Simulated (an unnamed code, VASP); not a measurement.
# InS in two plane-wave programs, part 2 of 3

Aim: how closely do two programs agree when they are given the same cell, functional and k mesh? The cell is taken from a series of runs on this material, whose earlier steps may have relaxed, scaled, displaced or heated it; both programs get it as it stands.

VASP 6.6.1 and the unnamed code.

So far: The starting structure; VASP: zone-centre phonons, PBEsol, pair 1.

**2. VASP: zone-centre phonons, PBEsol, pair 1 (continued)**

Level of this step: PBEsol; plane waves and PAW (In_d, S) (VASP).

Numbers of over 12 decimals in the logs are rounded to 6 here.

OUTCAR, selected parts (step 2):

```text
ion  position               nearest neighbor table
   1  0.333  0.665  0.368-   3 2.52   3 2.52   3 2.52   2 2.78
   2  0.333  0.665  0.285-   4 2.52   4 2.52   4 2.52   1 2.78
   3  0.667  0.335  0.403-   1 2.52   1 2.52   1 2.52
   4  0.667  0.335  0.250-   2 2.52   2 2.52   2 2.52

  LATTYP: Found a base centered orthorhombic cell.
 ALAT       =     3.8826431827
 B/A-ratio  =     1.7149017897
 C/A-ratio  =     8.6796541465

 Subroutine GETGRP returns: Found  4 space group operations
 (whereof  2 operations were pure point group operations)

The static configuration has the point symmetry C_1h.
 The point group associated with its full space group is C_2v.

 Found     25 irreducible k-points:

   k-points           NKPTS =     25   k-points in BZ     NKDIM =     25   number of bands    NBANDS=     25

   dimension x,y,z NGX =    28 NGY =   28 NGZ =  250
   dimension x,y,z NGXF=    56 NGYF=   56 NGZF=  500

   ENCUT  =  500.0 eV  36.75 Ry    6.06 a.u.   7.08  7.03 61.44*2*pi/ulx,y,z

   NELECT =      38.0000    total number of electrons

 k-points in reciprocal lattice and weights: Automatic mesh
   0.00000000  0.00000000  0.00000000       0.012
   0.11111111  0.00000000  0.00000000       0.049
   0.22222222 -0.00000000  0.00000000       0.049
   0.33333333  0.00000000  0.00000000       0.049
   0.44444444 -0.00000000  0.00000000       0.049
   0.00000000  0.11111111  0.00000000       0.025
   0.11111111  0.11111111  0.00000000       0.049
   0.22222222  0.11111111  0.00000000       0.049
   0.33333333  0.11111111  0.00000000       0.049
[...]
0.00000000  0.44444444  0.00000000       0.025
   0.11111111  0.44444444  0.00000000       0.025

 average (electrostatic) potential at core
       1-103.9990       2-103.9990       3 -94.4942       4 -94.4942

  Total       -0.5285791     -0.1882413     -0.0274744      0.0000000      0.0000000      0.0000000
  in kB       -1.9441351     -0.6923592     -0.1010520      0.0000000      0.0000000      0.0000000
  external PRESSURE =      -0.9125154 kB  Pullay stress =       0.0000000 kB

  energy-cutoff  :      500.00
  volume of cell :      435.61
      direct lattice vectors                 reciprocal lattice vectors
     3.882643183  0.000000000  0.000000000     0.257556503  0.150187319  0.000000000
    -1.941321591  3.329175871  0.000000000     0.000000000  0.300374639  0.000000000
     0.000000000  0.000000000 33.700000000     0.000000000  0.000000000  0.029673591

 POSITION                                       TOTAL-FORCE (eV/Angst)
 -----------------------------------------------------------------------------------
     -0.00000      2.21535     12.38926         0.000000     -0.000102     -0.008469
     -0.00000      2.21535      9.61074         0.000000     -0.000102      0.008469
      1.94132      1.11383     13.56568        -0.000000      0.000102      0.006784
      1.94132      1.11383      8.43432        -0.000000      0.000102     -0.006784
 -----------------------------------------------------------------------------------
    total drift:                               -0.000000     -0.000722     -0.000149

 Eigenvectors and eigenvalues of the dynamical matrix
 ----------------------------------------------------

   1 f  =    8.610939 THz    54.104123 2PiTHz  287.229995 cm-1    35.611965 meV
             X         Y         Z           dx          dy          dz
     -0.000000  2.215348 12.389264    -0.000000    0.011196    0.409835
     -0.000000  2.215348  9.610736    -0.000000    0.011196   -0.409835
      1.941322  1.113828 13.565682     0.000000   -0.020820   -0.575740
      1.941322  1.113828  8.434318     0.000000   -0.020820    0.575740

   2 f  =    8.341898 THz    52.413689 2PiTHz  278.255758 cm-1    34.499302 meV
             X         Y         Z           dx          dy          dz
     -0.000000  2.215348 12.389264    -0.000000    0.013011    0.329979
     -0.000000  2.215348  9.610736     0.000000   -0.013011    0.329979
      1.941322  1.113828 13.565682     0.000000   -0.026744   -0.624683
      1.941322  1.113828  8.434318    -0.000000    0.026744   -0.624683

   3 f  =    7.479218 THz    46.993315 2PiTHz  249.479873 cm-1    30.931548 meV
             X         Y         Z           dx          dy          dz
     -0.000000  2.215348 12.389264     0.000000   -0.330300    0.014140
     -0.000000  2.215348  9.610736     0.000000   -0.330300   -0.014140
      1.941322  1.113828 13.565682    -0.000000    0.624774   -0.018950
      1.941322  1.113828  8.434318    -0.000000    0.624774    0.018950

   4 f  =    7.474540 THz    46.963923 2PiTHz  249.323832 cm-1    30.912202 meV
             X         Y         Z           dx          dy          dz
     -0.000000  2.215348 12.389264     0.330339    0.000000   -0.000000
     -0.000000  2.215348  9.610736     0.330339    0.000000    0.000000
      1.941322  1.113828 13.565682    -0.625201   -0.000000    0.000000
      1.941322  1.113828  8.434318    -0.625201   -0.000000   -0.000000

   5 f  =    7.416199 THz    46.597355 2PiTHz  247.377786 cm-1    30.670923 meV
             X         Y         Z           dx          dy          dz
     -0.000000  2.215348 12.389264    -0.000000    0.308714   -0.013848
     -0.000000  2.215348  9.610736     0.000000   -0.308714   -0.013848
      1.941322  1.113828 13.565682     0.000000   -0.635461    0.026320
      1.941322  1.113828  8.434318    -0.000000    0.635461    0.026320

   6 f  =    7.412244 THz    46.572505 2PiTHz  247.245858 cm-1    30.654566 meV
             X         Y         Z           dx          dy          dz
     -0.000000  2.215348 12.389264    -0.307762   -0.000000    0.000000
     -0.000000  2.215348  9.610736     0.307762    0.000000    0.000000
      1.941322  1.113828 13.565682     0.636618    0.000000   -0.000000
      1.941322  1.113828  8.434318    -0.636618   -0.000000   -0.000000

   7 f  =    4.033542 THz    25.343489 2PiTHz  134.544466 cm-1    16.681380 meV
             X         Y         Z           dx          dy          dz
     -0.000000  2.215348 12.389264    -0.000000    0.000517    0.576051
     -0.000000  2.215348  9.610736    -0.000000    0.000517   -0.576051
      1.941322  1.113828 13.565682    -0.000000   -0.000326    0.410078
      1.941322  1.113828  8.434318    -0.000000   -0.000326   -0.410078

   8 f  =    1.290316 THz     8.107295 2PiTHz   43.040310 cm-1     5.336316 meV
             X         Y         Z           dx          dy          dz
     -0.000000  2.215348 12.389264     0.636618   -0.000000   -0.000000
     -0.000000  2.215348  9.610736    -0.636618    0.000000   -0.000000
      1.941322  1.113828 13.565682     0.307762   -0.000000   -0.000000
      1.941322  1.113828  8.434318    -0.307762    0.000000   -0.000000

   9 f  =    1.272288 THz     7.994019 2PiTHz   42.438950 cm-1     5.261757 meV
             X         Y         Z           dx          dy          dz
     -0.000000  2.215348 12.389264     0.000000    0.635996    0.005823
     -0.000000  2.215348  9.610736    -0.000000   -0.635996    0.005823
      1.941322  1.113828 13.565682     0.000000    0.308975    0.003094
      1.941322  1.113828  8.434318    -0.000000   -0.308975    0.003094

  10 f/i=    0.000527 THz     0.003312 2PiTHz    0.017584 cm-1     0.002180 meV
             X         Y         Z           dx          dy          dz
     -0.000000  2.215348 12.389264     0.625201    0.000000    0.000000
     -0.000000  2.215348  9.610736     0.625201    0.000000    0.000000
      1.941322  1.113828 13.565682     0.330339    0.000000    0.000000
      1.941322  1.113828  8.434318     0.330339    0.000000    0.000000

  11 f/i=    0.002973 THz     0.018680 2PiTHz    0.099168 cm-1     0.012295 meV
             X         Y         Z           dx          dy          dz
     -0.000000  2.215348 12.389264     0.000000   -0.625121    0.000345
     -0.000000  2.215348  9.610736     0.000000   -0.625121   -0.000345
      1.941322  1.113828 13.565682     0.000000   -0.330490    0.000041
      1.941322  1.113828  8.434318     0.000000   -0.330490   -0.000041

  12 f/i=    0.011971 THz     0.075218 2PiTHz    0.399321 cm-1     0.049510 meV
             X         Y         Z           dx          dy          dz
     -0.000000  2.215348 12.389264     0.000000    0.005953   -0.625211
     -0.000000  2.215348  9.610736     0.000000   -0.005953   -0.625211
      1.941322  1.113828 13.565682     0.000000    0.002838   -0.330255
      1.941322  1.113828  8.434318     0.000000   -0.002838   -0.330255

 ELASTIC MODULI CONTR FROM IONIC RELAXATION (kBar)
 Direction    XX          YY          ZZ          XY          YZ          ZX
 --------------------------------------------------------------------------------
 XX         -93.0091    -38.5936    -67.7471      0.0000     -0.0000     -0.0000
 YY         -38.5936    -94.4052    -67.5611      0.0000      0.0000      0.0000
 ZZ         -67.7471    -67.5611   -230.6274      0.0000     -0.0000     -0.0000
 XY           0.0000      0.0000      0.0000    -24.0388      0.0000      0.0000
 YZ          -0.0000      0.0000     -0.0000      0.0000    -78.6210      0.0000
 ZX          -0.0000      0.0000     -0.0000     -0.0000      0.0000    -91.9217
 --------------------------------------------------------------------------------
```

**3. The unnamed code: zone-centre phonons, PBEsol, pair 1**

The unnamed code runs on its PAW soft_1 files.

The same cell, functional and mesh now go to the unnamed code, which takes its cutoff from its data sets.

Input file input.yaml:

```yaml
crystal:
  lattice:
    - [3.8826431827, 0.0, 0.0]
    - [-1.9413215914, 3.3291758713, 0.0]
    - [0.0, 0.0, 33.7]
  atoms:
    - { symbol: In, position: [0.3327172167, 0.6654344334, 0.3676339439] }
    - { symbol: In, position: [0.3327172167, 0.6654344334, 0.2851850472] }
    - { symbol: S, position: [0.6672827833, 0.3345655666, 0.4025424899] }
    - { symbol: S, position: [0.6672827833, 0.3345655666, 0.2502765012] }
  periodic: [true, true, false]
kpoints:
  mp_grid: { grid: [9, 9, 1] }
hamiltonian:
  xc: pbesol
  pseudopotentials: { kind: paw, paw: { folder: soft_1 }, xc_functional: pbe }
scf:
  occupations: { method: fixed }
output:
  eigenvalues: true
phonons:
  method: dfpt
```

Run with:

```sh
dft run input.yaml --threads 4 --pin off --max-ram 16384MiB --backend cpu --events-out ev --progress --plain --runs-dir out
```

What it wrote:

```text
Warning: crystal.symmetry: narrowed to the stabiliser of the run's FFT grids — unitary ops 4 → 2. A phonons.method: dfpt run fills in the rows of the dynamical matrix that it does not solve by its symmetry operations, which is exact only for operations that map its FFT grids onto themselves: filled in by any other, the frequencies could depend on the order in which like atoms are typed, or, by more than the grids' own error, on where the crystal sits among the grids' points. Excluded: 2 operations. The run can therefore solve more perturbations, solve them on more k-points, or both, and cost more. [rest of the remark cut]
Engine: dft, aarch64-unknown-linux-gnu
Pseudopotentials: kind: paw
Pseudopotential: In, paw, valence charge 13, recommended cutoff 420 eV (normal), soft_1/In.paw
Pseudopotential: S, paw, valence charge 6, recommended cutoff 420 eV (normal), soft_1/S.paw
Functional definition: PBEsol
  exchange = pbesol_x
  correlation = pbesol_c
Crystal: 4 atoms, lattice volume = 435.606 Å³
Basis set: ecut = 420 eV, 8569 PW (Γ), exchange–correlation on 54×54×480 points (8 copies of the dense FFT grid, shifted against one another)
Bands: 23, of which v1, the nominal top of the filled ones, is band 19 counted from 1 (18 counted from 0)
Symmetry: 4 space group operations
k-points: 25 of 81 (irreducible under 2 space group operations, time reversal used)
Non-local potential: In, projectors of the file, l = 0: 2, l = 1: 2, l = 2: 2, l = 3: 1
Non-local potential: S, projectors of the file, l = 0: 2, l = 1: 2, l = 2: 1
PAW form: soft (Blöchl's): semilocal exchange-correlation on the pseudo side does not see the compensation charge
PAW frozen core: In, regenerated for the run's functional, and the local potential with it (the file was generated under x = pbe(κ = 0.804, μ = 0.219515), c = pbe(β = 0.066725))
PAW frozen core: S, regenerated for the run's functional, and the local potential with it (the file was generated under x = pbe(κ = 0.804, μ = 0.219515), c = pbe(β = 0.066725))
PAW one-centre angular grid: In, 590 points (default); XC on 64 Gauss nodes
PAW one-centre angular grid: S, 110 points (default); XC on 64 Gauss nodes
Initial density: superposition of atomic densities (neutral atoms: chi_scale 0, normalization atom)
Initial wavefunctions: pseudopotential atomic-orbital guess
Functional: x = pbesol(κ = 0.804, μ = 0.123457), c = pbesol(β = 0.046)
SCF iter   1: F=—  HF=-12823.541369 eV  |F-HF|=—  |Δ(HF+E_count)|=         —  Δρ=1.77e-2  dr2=2.71e0  ethr=3.10e-3  ⟨swp⟩=7.2  Hψ=3249  notcnv=0  defer=49
preconditioner: auto → Resta (q_TF=auto, 1.817 Å⁻¹)  ε∞=1.7  [insulator: Δε(μ)=1.986 eV  Ē_g=13.036 eV  n_scr=18 (ndim 8)  ℏωp=11.0 eV  f_vac=0.731  ε∞_Penn≈1.7  vacuum switching on, ρ_ref=1.2e-2 e/Å³]
SCF iter   2: F=—  HF=-12822.922439 eV  |F-HF|=—  |Δ(HF+E_count)|=   6.19e-1  Δρ=9.19e-3  dr2=7.38e-1  ethr=3.10e-3  ⟨swp⟩=5.0  Hψ=1723  notcnv=0  defer=50
SCF iter   3: F=—  HF=-12822.815785 eV  |F-HF|=—  |Δ(HF+E_count)|=   1.07e-1  Δρ=4.68e-3  dr2=1.17e-1  ethr=1.94e-3  ⟨swp⟩=4.7  Hψ=1367  notcnv=0  defer=50
SCF iter   4: F=—  HF=-12822.801934 eV  |F-HF|=—  |Δ(HF+E_count)|=   1.39e-2  Δρ=1.94e-3  dr2=1.52e-2  ethr=3.07e-4  ⟨swp⟩=3.7  Hψ=1222  notcnv=0  defer=50
SCF iter   5: F=—  HF=-12822.800546 eV  |F-HF|=—  |Δ(HF+E_count)|=   1.39e-3  Δρ=3.49e-4  dr2=6.31e-4  ethr=4.00e-5  ⟨swp⟩=3.2  Hψ=1075  notcnv=0  defer=50
SCF iter   6: F=—  HF=-12822.800599 eV  |F-HF|=—  |Δ(HF+E_count)|=   5.27e-5  Δρ=6.03e-5  dr2=1.72e-5  ethr=1.66e-6  ⟨swp⟩=3.2  Hψ=1516  notcnv=0  defer=50
SCF iter   7: F=—  HF=-12822.800606 eV  |F-HF|=—  |Δ(HF+E_count)|=   7.22e-6  Δρ=1.14e-5  dr2=1.14e-6  ethr=4.51e-8  ⟨swp⟩=3.1  Hψ=1292  notcnv=0  defer=50
SCF iter   8: F=—  HF=-12822.800643 eV  |F-HF|=—  |Δ(HF+E_count)|=   3.72e-5  Δρ=3.37e-6  dr2=5.52e-8  ethr=2.99e-9  ⟨swp⟩=3.5  Hψ=1353  notcnv=0  defer=49
SCF iter   9: F=—  HF=-12822.800643 eV  |F-HF|=—  |Δ(HF+E_count)|=   1.04e-8  Δρ=6.23e-7  dr2=2.52e-9  ethr=1.45e-10  ⟨swp⟩=2.9  Hψ=1259  notcnv=0  defer=49
SCF iter  10: F=—  HF=-12822.800643 eV  |F-HF|=—  |Δ(HF+E_count)|=  1.09e-10  Δρ=1.76e-7  dr2=2.24e-10  ethr=6.64e-12  ⟨swp⟩=3.0  Hψ=1404  notcnv=0  defer=49
SCF iter  11: F=-12822.800643 eV  HF=-12822.800643 eV  |F-HF|=1.20e-10  |Δ(HF+E_count)|=  3.46e-11  Δρ=2.23e-8  dr2=2.10e-12  ethr=1.00e-12  ⟨swp⟩=21.3  Hψ=6366  notcnv=0
SCF 1 converged in 11 iterations: F = -12822.800643 eV  dr2 = 2.10e-12
  greatest PAW one-centre occupation: 0.982 electrons in one spin orbital (limit 2), on the In atom at site 0 (counted from 0), in its partial waves of l = 2
DFPT response loops at Γ: preconditioner auto → none (the input reference at scf.mixing.eps_inf says where Resta's filter doesn't serve); β = 0.50; Broyden in place of MSR1
SCF converged after 11 iterations
Free energy (F): -12822.800643 eV
Harris-Foulkes:  -12822.800643 eV  (|F-HF|=1.20e-10)
Internal energy: -12822.800643 eV  (E = F + TS)
E sigma→0 (E₀):  -12822.800643 eV
Fermi energy:    -6.371191 eV
--- Per-component energies (eV) ---
  E_band       = -596.168734
  E_kinetic    = 647.345525
  E_local      = -65572.149670  (includes V_loc(G=0)·N_el)
  E_nonlocal   = 726.797507
  E_hartree    = 32259.636566
  E_xc         = -457.878632
  E_vxc        = -342.429016  (∫ρ·V_xc dr)
  E_paw        = -9461.354035  (= ΣΔE_a)
  E_vpaw       = -575.006370  (= ΣTr[D̂ρ^β])
  E_aug_tail   = 0.000275  (compensation charges beyond the density's cutoff)
  E_ewald      = 29034.206113
  E_core_change = 0.595706  (= ΣΔE_core)
  E_smearing   = -0.000000  (= −TS)
  E_closure    = -0.000000  (closes the sum)
  Σ components = -12822.800643   (vs F -12822.800643, Δ=0.00e0)
--- Band table (eV; the first three rows and the last of 25) ---
  k-point 0: bands = [... 15 lower, -7.1171, -7.1054, -7.0520, -6.4667, -4.5752, -3.2132, -0.8774, -0.8054]
  k-point 1: bands = [... 15 lower, -7.6242, -7.3206, -7.2365, -6.3963, -4.0498, -2.6779, -1.4726, -0.7578]
  k-point 2: bands = [... 15 lower, -8.2251, -7.6608, -7.5410, -6.3857, -3.4436, -2.9784, -1.3384, -1.1186]
  k-point 24: bands = [... 15 lower, -8.8441, -8.6461, -8.0230, -6.7500, -3.1775, -2.9084, -1.9216, -0.8437]
--- Phonons (Γ-DFPT): 12 representative perturbations + reference, on 25 of 81 k-points (Σ response iterations 45) ---
  ASR residual: 4.460e-5 → 0.000e0 eV/Å²; symmetrization residual: 6.572e-6 eV/Å²
  The last average, over the group as it would stand without the narrowing to the FFT grids, took up to 4.349e-6 eV/Å² of the zone centre's force constants
  ASR residual per site (eV/Å²): 3.50e-5 3.04e-5 4.46e-5 3.50e-5
  Γ frequencies (cm⁻¹): 0.00 0.00 0.00 42.12 42.39 134.55 248.17 248.44 250.32 250.56 278.37 286.50
  non-analytic LO–TO correction: not included (Born effective charges unavailable; polar crystals: no LO–TO splitting at Γ)
```

Wall time 99 s (4 threads of Arm Neoverse V1, shared host); peak memory 1.4 GiB.

Reading the cycles: dr2 is the Hartree energy of the density residual (eV), the measure of convergence; HF is the Harris–Foulkes estimate of the energy, which meets the free energy F at convergence.

**4. Comparison**

Known differences besides the potentials themselves: fixed occupations in the unnamed code, narrow Gaussian smearing in VASP; the unnamed code cuts the interaction across the vacuum, VASP repeats the sheet without a dipole correction; the cutoff is 420 eV in the unnamed code and 500 eV in VASP; the unnamed code makes its cores anew for this functional, VASP keeps those of its PBE data sets. Total energies have different zeros and are not compared.

Both answers:

| quantity | unnamed code | VASP | difference |
| --- | --- | --- | --- |
| optical mode 1 (cm⁻¹) | 42.1 | 42.4 | -0.3 |
| optical mode 2 (cm⁻¹) | 42.4 | 43.0 | -0.7 |
| optical mode 3 (cm⁻¹) | 134.6 | 134.5 | +0.00 % |
| optical mode 4 (cm⁻¹) | 248.2 | 247.2 | +0.37 % |
| optical mode 5 (cm⁻¹) | 248.4 | 247.4 | +0.43 % |
| optical mode 6 (cm⁻¹) | 250.3 | 249.3 | +0.40 % |
| optical mode 7 (cm⁻¹) | 250.6 | 249.5 | +0.43 % |
| optical mode 8 (cm⁻¹) | 278.4 | 278.3 | +0.04 % |
| optical mode 9 (cm⁻¹) | 286.5 | 287.2 | -0.25 % |

Modes are paired by rising frequency, not by their patterns, so a pair may set unlike modes beside each other; they are those without the splitting of longitudinal modes. Where the cell holds vacuum, a pressure given here is an average over it and none of the material.

(Continued in part 3 of 3.)

[Lines on the potential files, build, host, timing and source positions are cut from VASP's logs without a mark.]

[Logs are printed without paths, hosts, clocks, repeated set-up lines and the standing remarks that a program may print on its own settings, such as how far it seeks lower states.]

[Hosts, paths, dates, database ids (printed as entryN), source tags and the programs' standing remarks are cut or masked in the printed files.]

[VASP runs that did not converge can be left out without a line of their own.]
